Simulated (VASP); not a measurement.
# LiMg (Pm-3m) in VASP: further runs

The runs below take LiMg through relaxation of cell and atoms, with r2SCAN.

All numbers are computed with VASP 6.6.1; they aren't measurements. Logs are shortened: lines on timing, memory, paths and dates and some standing lists are left out, and cuts for length are marked.

## (1) The cell of the first run

The structure is cubic, space group Pm-3m (No. 221). The conventional cell has a = 3.350 Å, b = 3.350 Å, c = 3.350 Å, α = 90.00°, β = 90.00°, γ = 90.00°. Li (site symmetry m-3m) has 8 Mg at 2.90 Å and 6 Li at 3.35 Å within 3.8 Å. Mg (site symmetry m-3m) has 8 Li at 2.90 Å and 6 Mg at 3.35 Å within 3.8 Å.

## (2) Relaxation of cell and atoms, r2SCAN, target pressure 40 GPa, at which the enthalpy is minimised

POSCAR reads:

```
LiMg
1.0
    3.3500000000      0.0000000000      0.0000000000
    0.0000000000      3.3500000000      0.0000000000
    0.0000000000      0.0000000000      3.3500000000
Li Mg
1 1
Direct
    0.0000000000      0.0000000000      0.0000000000
    0.5000000000      0.5000000000      0.5000000000
```

INCAR.step1 reads:

```
PREC = Accurate
ENCUT = 600
ISMEAR = -1
SIGMA = 0.05
LREAL = False
LASPH = True
NELM = 80
GGA = PE
ALGO = Normal
EDIFF = 1E-4
LWAVE = True
LCHARG = False
```

INCAR.step2 reads:

```
PREC = Accurate
ENCUT = 600
EDIFF = 1E-6
ISMEAR = -1
SIGMA = 0.05
LREAL = False
LASPH = True
NELM = 80
ALGO = Normal
ISIF = 3
LWAVE = False
LCHARG = False
METAGGA = R2SCAN
LMIXTAU = True
IBRION = 2
NSW = 80
EDIFFG = -0.03
PSTRESS = 400.0
ISTART = 1
```

KPOINTS reads:

```
Automatic mesh
0
Gamma
  12 12 12
```

Potentials or basis: VASP PAW PBE potentials, release 64 (Li_sv, Mg).

Command:

```bash
$ cat potpaw_PBE.64/Li_sv/POTCAR potpaw_PBE.64/Mg/POTCAR > POTCAR
$ cp INCAR.step1 INCAR
$ mpirun -np 1 vasp_std > vasp.out
$ cp INCAR.step2 INCAR
$ mpirun -np 1 vasp_std > vasp.out
```

OUTCAR:

```text
PREC = Accurate
   ENCUT = 600
   EDIFF = 1E-6
   ISMEAR = -1
   LREAL = False
   LASPH = True
   NELM = 80
   ISIF = 3
   METAGGA = R2SCAN
   IBRION = 2
   NSW = 80
   EDIFFG = -0.03
   PSTRESS = 400.0
   ISTART = 1

 ion  position               nearest neighbor table
   1  0.000  0.000  0.000-   2 2.90   2 2.90   2 2.90   2 2.90   2 2.90   2 2.90   2 2.90   2 2.90

   2  0.500  0.500  0.500-   1 2.90   1 2.90   1 2.90   1 2.90   1 2.90   1 2.90   1 2.90   1 2.90

  LATTYP: Found a simple cubic cell.
 ALAT       =     3.3500000000

  Lattice vectors:

 A1 = (   3.3500000000,   0.0000000000,   0.0000000000)
 A2 = (   0.0000000000,   3.3500000000,   0.0000000000)
 A3 = (   0.0000000000,   0.0000000000,   3.3500000000)

Analysis of symmetry for initial positions (statically):
=====================================================================
 Subroutine PRICEL returns:
 Original cell was already a primitive cell.

 Routine SETGRP: Setting up the symmetry group for a
 simple cubic supercell.

 Subroutine GETGRP returns: Found 48 space group operations
 (whereof 48 operations were pure point group operations)
 out of a pool of 48 trial point group operations.

The static configuration has the point symmetry O_h .

Analysis of symmetry for dynamics (positions and initial velocities):
=====================================================================
 Subroutine PRICEL returns:
 Original cell was already a primitive cell.

 Routine SETGRP: Setting up the symmetry group for a
 simple cubic supercell.

 Subroutine GETGRP returns: Found 48 space group operations
 (whereof 48 operations were pure point group operations)
 out of a pool of 48 trial point group operations.

The dynamic configuration has the point symmetry O_h .

 Subroutine INISYM returns: Found 48 space group operations
 (whereof 48 operations are pure point group operations),
 and found     1 'primitive' translations

----------------------------------------------------------------------------------------

                                     Primitive cell

  volume of cell :      37.5954

  direct lattice vectors                    reciprocal lattice vectors
     3.350000000  0.000000000  0.000000000     0.298507463  0.000000000  0.000000000
     0.000000000  3.350000000  0.000000000     0.000000000  0.298507463  0.000000000
     0.000000000  0.000000000  3.350000000     0.000000000  0.000000000  0.298507463

  length of vectors
     3.350000000  3.350000000  3.350000000     0.298507463  0.298507463  0.298507463

  position of ions in fractional coordinates (direct lattice)
     0.000000000  0.000000000  0.000000000
     0.500000000  0.500000000  0.500000000

  ion indices of the primitive-cell ions
   primitive index   ion index
                 1           1
                 2           2

----------------------------------------------------------------------------------------

 KPOINTS: Automatic mesh

Automatic generation of k-mesh.
 Grid dimensions read from file:
 generate k-points for:   12   12   12

 Generating k-lattice:

  Cartesian coordinates                     Fractional coordinates (reciprocal lattice)
     0.024875622  0.000000000  0.000000000     0.083333333  0.000000000  0.000000000
     0.000000000  0.024875622  0.000000000     0.000000000  0.083333333  0.000000000
     0.000000000  0.000000000  0.024875622     0.000000000  0.000000000  0.083333333

  Length of vectors
     0.024875622  0.024875622  0.024875622

  Shift w.r.t. Gamma in fractional coordinates (k-lattice)
     0.000000000  0.000000000  0.000000000

 Subroutine IBZKPT returns following result:
 ===========================================

 Found     84 irreducible k-points:

 Following reciprocal coordinates:
            Coordinates               Weight
  0.000000  0.000000  0.000000      1.000000
  0.083333  0.000000  0.000000      6.000000
  0.166667  0.000000  0.000000      6.000000
  0.250000  0.000000  0.000000      6.000000
  0.333333  0.000000  0.000000      6.000000
  0.416667  0.000000  0.000000      6.000000
[... 16 lines left out ...]
  0.333333  0.333333  0.000000     12.000000
  0.416667  0.333333  0.000000     24.000000
 [... further k-points ...]
   k-points           NKPTS =     84   k-points in BZ     NKDIM =     84   number of bands    NBANDS=      6
   number of dos      NEDOS =    301   number of ions     NIONS =      2
   total plane-waves  NPLWV =  21952
   dimension x,y,z NGX =    28 NGY =   28 NGZ =   28
   dimension x,y,z NGXF=    56 NGYF=   56 NGZF=   56
   ions per type =               1   1
   NGX,Y,Z   is equivalent  to a cutoff of  13.90, 13.90, 13.90 a.u.
   NGXF,Y,Z  is equivalent  to a cutoff of  27.79, 27.79, 27.79 a.u.
 SYSTEM =  unknown system
   PREC   = accura    normal or accurate (medium, high low for compatibility)
   ISTART =      1    job   : 0-new  1-cont  2-samecut
   ICHARG =      0    charge: 1-file 2-atom 10-const
   ISPIN  =      1    spin polarized calculation?
   LNONCOLLINEAR =      F non collinear calculations
   LSORBIT =      F    spin-orbit coupling
   LASPH  =      T    aspherical Exc in radial PAW
   ENCUT  =  600.0 eV  44.10 Ry    6.64 a.u.   6.69  6.69  6.69*2*pi/ulx,y,z
   NELM   =     80;   NELMIN=  2; NELMDL=  0     # of ELM steps
   EDIFF  = 0.1E-05   stopping-criterion for ELM
   LREAL  =      F    real-space projection
   EDIFFG = -.3E-01   stopping-criterion for IOM
   NSW    =     80    number of steps for IOM
   IBRION =      2    ionic relax: 0-MD 1-quasi-New 2-CG
   NFREE  =      1    steps in history (QN), initial steepest desc. (CG)
   ISIF   =      3    stress and relaxation
   ISYM   =      2    0-nonsym 1-usesym 2-fastsym
   POTIM  = 0.5000    time-step for ionic-motion
   TEBEG  =    0.0;   TEEND  =   0.0 temperature during run
   PSTRESS=  400.0 pullay stress
   NELECT =       5.0000    total number of electrons
   NUPDOWN=      -1.0000    fix difference up-down
   EMIN   =  10.00;   EMAX   =-10.00  energy-range for DOS
   EFERMI =   0.00;   METHOD = LEGACY
   ISMEAR =    -1;   SIGMA  =   0.05  broadening in eV -4-tet -1-fermi 0-gaus
   EFERMI_NEDOS =   21; number of points for ismear=-14 and -15
   IALGO  =     38    algorithm
   IMIX   =      4    mixing-type and parameters
     AMIX     =   0.40;   BMIX     =  1.00
     AMIX_MAG =   1.60;   BMIX_MAG =  1.00
  volume/ion in A,a.u.               =      18.80       126.85
  Fermi-wavevector in a.u.,A,eV,Ry     =   0.835642  1.579134  9.500905  0.698297
  Thomas-Fermi vector in A             =   1.949234
   LORBIT       =      0    0 simple, 1 ext, 2 COOP (PROOUT), +10 PAW based schemes
   METAGGA = R2SCAN    functional components
   LHFCALC =     F    Hartree Fock is set to
   AEXX    =    0.0000 exact exchange contribution
   IVDW    =     0    specifies the selected vdW correction
   LEPSILON=     F    determine dielectric tensor
   LRPA    =     F    only Hartree local field effects (RPA)
 conjugate gradient relaxation of ions
 non-spin polarized calculation
  energy-cutoff  :      600.00
  volume of cell :       37.60
 maximum number of plane-waves:      1328
 NGX is ok and might be reduce to    28
   NGX = 13   NGY = 13   NGZ = 13

--------------------------------------- Ionic step        1  -------------------------------------------

 number of electron       4.9999989 magnetization

 Free energy of the ion-electron system (eV)
  ---------------------------------------------------
  ext. energy  EPLUGINS =         0.00000000
  ---------------------------------------------------
  free energy    TOTEN  =        -6.63492751 eV

  energy without entropy =       -6.62915794  energy(sigma->0) =       -6.63204272

 E-fermi :   2.0662     XC(G=0):  -8.7752

 val. band max:        2.0229167437   @ k =   0.5000   0.3333   0.3333
 cond. band min:       2.1442984597   @ k =   0.3333   0.3333   0.0000
 fundamental gap:      0.1213817161
 Fermi energy:         2.0661874857

 k-point     1 :       0.0000    0.0000    0.0000
  band No.  band energies     occupation
      1     -45.4419      2.00000
      2      -4.0380      2.00000
      3       7.8762      0.00000
      4       7.8762      0.00000
      5       7.8762      0.00000
      6       8.4495      0.00000

 k-point     2 :       0.0833    0.0000    0.0000
  band No.  band energies     occupation
      1     -45.4419      2.00000
      2      -3.9515      2.00000
      3       6.3289      0.00000
      4       7.9644      0.00000
      5       7.9644      0.00000
      6       8.5455      0.00000
[... 341 lines left out ...]
  FREE ENERGIE OF THE ION-ELECTRON SYSTEM (eV)
  ---------------------------------------------------
  free  energy   TOTEN  =        -5.2933765631 eV

  energy  without entropy=       -5.2874275156  energy(sigma->0) =       -5.29040204

  enthalpy is  TOTEN    =         0.5527196838 eV   P V=        5.8460962470

--------------------------------------- Ionic step        5  -------------------------------------------

 number of electron       4.9999996 magnetization

 Free energy of the ion-electron system (eV)
  ---------------------------------------------------
  ext. energy  EPLUGINS =         0.00000000
  ---------------------------------------------------
  free energy    TOTEN  =        -5.31717570 eV

  energy without entropy =       -5.31124162  energy(sigma->0) =       -5.31420866

 E-fermi :   4.5852     XC(G=0): -10.4034

 val. band max:        4.5443352581   @ k =   0.3333   0.3333   0.0000
 cond. band min:       4.6023071368   @ k =   0.3333   0.1667   0.0833
 fundamental gap:      0.0579718787
 Fermi energy:         4.5851646344

 k-point     1 :       0.0000    0.0000    0.0000
  band No.  band energies     occupation
      1     -42.7027      2.00000
      2      -2.8408      2.00000
      3      12.1695      0.00000
      4      12.1695      0.00000
      5      12.6092      0.00000
      6      12.6092      0.00000

 k-point     2 :       0.0833    0.0000    0.0000
  band No.  band energies     occupation
      1     -42.7015      2.00000
      2      -2.7346      2.00000
      3      10.0525      0.00000
      4      12.2996      0.00000
      5      12.7154      0.00000
      6      12.7154      0.00000
[... 220 lines left out ...]
 POSITION                                       TOTAL-FORCE (eV/Angst)
 -----------------------------------------------------------------------------------
      2.86479     -0.00000     -0.00000        -0.000000      0.000000      0.000000
      1.43240      1.43240      1.43240         0.000000     -0.000000      0.000000
 -----------------------------------------------------------------------------------
    total drift:                                0.000000     -0.000000     -0.000000

  FREE ENERGIE OF THE ION-ELECTRON SYSTEM (eV)
  ---------------------------------------------------
  free  energy   TOTEN  =        -5.3171757012 eV

  energy  without entropy=       -5.3112416185  energy(sigma->0) =       -5.31420866

  enthalpy is  TOTEN    =         0.5526990324 eV   P V=        5.8698747336

 reached required accuracy - stopping structural energy minimisation
```

It took 8.2 min on 1 thread of AMD EPYC 7R43 (Zen 3), shared host; peak memory 0.17 GiB.

What came out:

| Item | Value |
| --- | --- |
| Free energy | -5.3172 eV |
| Relaxed volume | 11.76 Å³/atom |
| Relaxed cell | a = 2.865 Å, b = 2.865 Å, c = 2.865 Å, α = 90.00°, β = 90.00°, γ = 90.00° |
| Space group after relaxing (to 0.1 Å) | Pm-3m (No. 221) |
| Energy change on relaxing (the run minimises the enthalpy) | +658.9 meV/atom |
| Ionic steps | 5 |
| Pressure after relaxing | 39.8 GPa |
| Band gap on the k mesh | zero (an odd number of electrons rules out a gap without spin polarisation) |

Step by step:
```csv
step,energy change (eV),largest force (eV/Å),pressure (GPa),volume (Å³)
1,0.0000,0.0000,1.79,37.60
2,3.4535,0.0000,95.21,18.10
3,1.2832,0.0000,38.96,23.65
4,1.3416,0.0000,40.41,23.42
5,1.3178,0.0000,39.82,23.51
```

Final structure:
```
CELL_PARAMETERS angstrom
2.86479 0.00000 0.00000
0.00000 2.86479 0.00000
0.00000 0.00000 2.86479
ATOMIC_POSITIONS crystal
Li 0.00000 0.00000 0.00000
Mg 0.50000 0.50000 0.50000
```

Caveat: the cutoff is under 1.25 times the usual one of these potentials, so pressure, stress and relaxed cells hold a basis-set (Pulay) error; the cell is relaxed towards a set pressure, so the run minimises the enthalpy, not the energy; the volume moved by over 15 % at a fixed basis, so the end points are rough; the PAW data sets were made with another functional, which shifts forces and pressure a little.

[end of part 1 of 2]
